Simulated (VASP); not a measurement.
VASP runs on TeSe2 (a trial cell in the CdI2 structure, space group P-3m1) share one base input (PBE GGA, plane waves, VASP's PBE PAW potentials (set 64)) and change the settings named in each case.

### KPOINTS
```
Automatic mesh
0
Gamma
6 6 3
```

INCAR:
```
SYSTEM = TeSe2
PREC = Accurate
ENCUT = 400
EDIFF = 1E-6
NELM = 100
ALGO = Normal
LREAL = .FALSE.
LASPH = .TRUE.
ISMEAR = 0
SIGMA = 0.05
GGA = PE
LMAXMIX = 4
LWAVE = .FALSE.
LCHARG = .FALSE.
ISIF = 2
```

POSCAR:
```
TeSe2
1.0
  3.8856300000   0.0000000000   0.0000000000
 -1.9428150000   3.3650540000   0.0000000000
  0.0000000000   0.0000000000   6.2683270000
Te Se
1 2
Cartesian
  0.0000000000   0.0000000000   0.0000000000
 -0.0000019428   2.2433704550   1.5796184040
  1.9428169428   1.1216835450   4.6887085960
```

POTCAR, in this order: Te Se (PBE.64 set). Program: vasp_std.

```tsv
change	E(σ→0) (eV/atom)	largest force (eV/Å)	−TS (eV)
base run	-3.3334	1.058	0.0000
NELECT = 17.5	-4.0489	1.001	-0.0048
NELECT = 17.9	-3.4805	1.081	-0.0015
NELECT = 17.98	-3.3630	1.063	-0.0010
NELECT = 18.02	-3.3018	1.024	-0.0005
NELECT = 18.1	-3.1632	0.947	-0.0020
NELECT = 18.5	-2.4120	1.021	-0.0011
```
 Charged cells carry a uniform compensating background. Their total energies depend on the arbitrary zero of the average potential, so the fall in energy as electrons are removed doesn't mean that the charged crystal is more stable. On the coarse 6×6×3 mesh, the added or removed charge sits in few k-points, so the uneven course of −TS and the small changes in force needn't survive a denser mesh, and the zero −TS of the base run doesn't prove a gap. Unless said otherwise, spin-orbit coupling is left out, though it shifts the bands of the heavy elements here.

Left out are runs that ran out of time, are held back, or changed the cell or the kind of run, fixed moments of cells without a moment, rows past the twelfth, gaps on odd meshes, pressures of charged cells and columns that move by less than the noise.

The structure was generated: TeSe2 was put into the CdI2 type (P-3m1), which need not be its known phase. The cell was not relaxed at this level, forces remain on its atoms.
